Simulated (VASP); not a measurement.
These are PBE0 hybrid, VASP's PBE PAW potentials (set 64) (plane waves; VASP) values and carry that method's errors.

VASP input:

**KPOINTS**
```
Automatic mesh
0
Gamma
3 3 3
0.5 0.5 0.5
```

**POSCAR**
```
CdSe
1
    0.0000000000     3.0128560000     3.0128560000
    3.0128560000     0.0000000000     3.0128560000
    3.0128560000     3.0128560000     0.0000000000
Cd Se
1 1
Direct
  0.0000000000   0.0000000000   0.0000000000
  0.7500000000   0.7500000000   0.7500000000
```

**INCAR**
```
# general
SYSTEM  =CdSe
PREC    =Accurate
ENCUT   =300
LREAL   =.False.
LASPH   =.True.
ISYM    =3

# electronic loop
EDIFF   =1E-6   # SCF stop (eV)
NELM    =100   # most electronic steps
ALGO    =Normal   # blocked Davidson
LMAXMIX =4   # l cut-off of mixed one-centre charges

# smearing
ISMEAR  =0   # Gaussian
SIGMA   =0.01   # width (eV)

# functional
GGA     =PE   # PBE
LHFCALC =.True.
AEXX    =0.25
HFRCUT  =-1
PRECFOCK=Fast

# ions
ISIF    =2   # forces and stress, cell fixed

# output
LWAVE   =.False.
LCHARG  =.False.
```

POTCAR, in this order: Cd Se (PBE.64 set). Program: vasp_std.

The resulting files:

**OSZICAR**
```
       N       E                     dE             d eps       ncg     rms          rms(c)
DAV:   1    -0.150767380554E+04   -0.15077E+04   -0.74552E+03   180   0.823E+02
DAV:   2    -0.158215645936E+04   -0.74483E+02   -0.73448E+02   186   0.230E+02
DAV:   3    -0.158477503989E+04   -0.26186E+01   -0.26141E+01   181   0.433E+01
DAV:   4    -0.158478758987E+04   -0.12550E-01   -0.12549E-01   181   0.281E+00
DAV:   5    -0.764166141121E+01    0.15771E+04   -0.94492E+00   156   0.409E+01    0.915E+00
DAV:   6    -0.734190203976E+01    0.29976E+00   -0.87305E-01   166   0.763E+00    0.569E+00
DAV:   7    -0.733379479298E+01    0.81072E-02   -0.27167E-01   171   0.355E+00    0.376E+00
DAV:   8    -0.734049091224E+01   -0.66961E-02   -0.25435E-02   176   0.116E+00    0.222E+00
DAV:   9    -0.733796923062E+01    0.25217E-02   -0.12963E-03   166   0.346E-01    0.124E+00
DAV:  10    -0.733683408181E+01    0.11351E-02   -0.10022E-03   166   0.220E-01    0.676E-01
DAV:  11    -0.733660656891E+01    0.22751E-03   -0.36901E-04   166   0.125E-01    0.376E-01
DAV:  12    -0.733656329147E+01    0.43277E-04   -0.79928E-05   166   0.718E-02    0.215E-01
DAV:  13    -0.733655875017E+01    0.45413E-05   -0.25003E-05   156   0.456E-02    0.123E-01
DAV:  14    -0.733656438417E+01   -0.56340E-05   -0.11135E-05   161   0.301E-02    0.708E-02
DAV:  15    -0.733657044805E+01   -0.60639E-05   -0.49041E-06   156   0.189E-02    0.409E-02
DAV:  16    -0.733657462057E+01   -0.41725E-05   -0.20762E-06   161   0.117E-02    0.239E-02
DAV:  17    -0.733657709618E+01   -0.24756E-05   -0.89662E-07   124   0.740E-03    0.142E-02
DAV:  18    -0.733657847601E+01   -0.13798E-05   -0.45153E-07   113   0.520E-03    0.866E-03
DAV:  19    -0.733657922224E+01   -0.74623E-06   -0.20877E-07   108   0.343E-03
   1 F= -.73365792E+01 E0= -.73365792E+01  d E =-.524567E-14
```

### OUTCAR
```
------------------------ aborting loop because EDIFF is reached ----------------------------------------
  FORCE on cell =-STRESS in cart. coord.  units (eV):
  Direction    XX          YY          ZZ          XY          YZ          ZX
  --------------------------------------------------------------------------------------
  Total        1.1626456      1.1626456      1.1626456      0.0000000     -0.0000000      0.0000000
  in kB       34.0559348     34.0559348     34.0559348      0.0000000     -0.0000000      0.0000000
  external PRESSURE =      34.0559348 kB  Pullay stress =       0.0000000 kB
  volume of cell :       54.70
      direct lattice vectors                 reciprocal lattice vectors
     0.000000000  3.012856000  3.012856000    -0.165955492  0.165955492  0.165955492
     3.012856000  0.000000000  3.012856000     0.165955492 -0.165955492  0.165955492
     3.012856000  3.012856000  0.000000000     0.165955492  0.165955492 -0.165955492
  FREE ENERGIE OF THE ION-ELECTRON SYSTEM (eV)
  ---------------------------------------------------
  free  energy   TOTEN  =        -7.3365792222 eV

  energy  without entropy=       -7.3365792222  energy(sigma->0) =       -7.33657922

  exchange ACFDT corr.  =         0.00000000  see jH, gK, PRB 81, 115126
```
(Selected blocks of OUTCAR.)

At this cut-off the stress carries a Pulay error, which pulls relaxed volumes low.

The structure is zinc-blende CdSe from a computed database's entry, with the cell rescaled, so the pressure reflects the imposed volume; how it stands against other phases isn't given here. The cell was not relaxed at this level. The k-mesh is coarse (spacing up to 0.60 per Å, 2π included), so the numbers may not be converged in it. The run is one of a series of settings (KPOINTS 3×3×3 Γ-centred mesh shifted by (0.5, 0.5, 0.5) against the base run), some of them coarse on purpose.
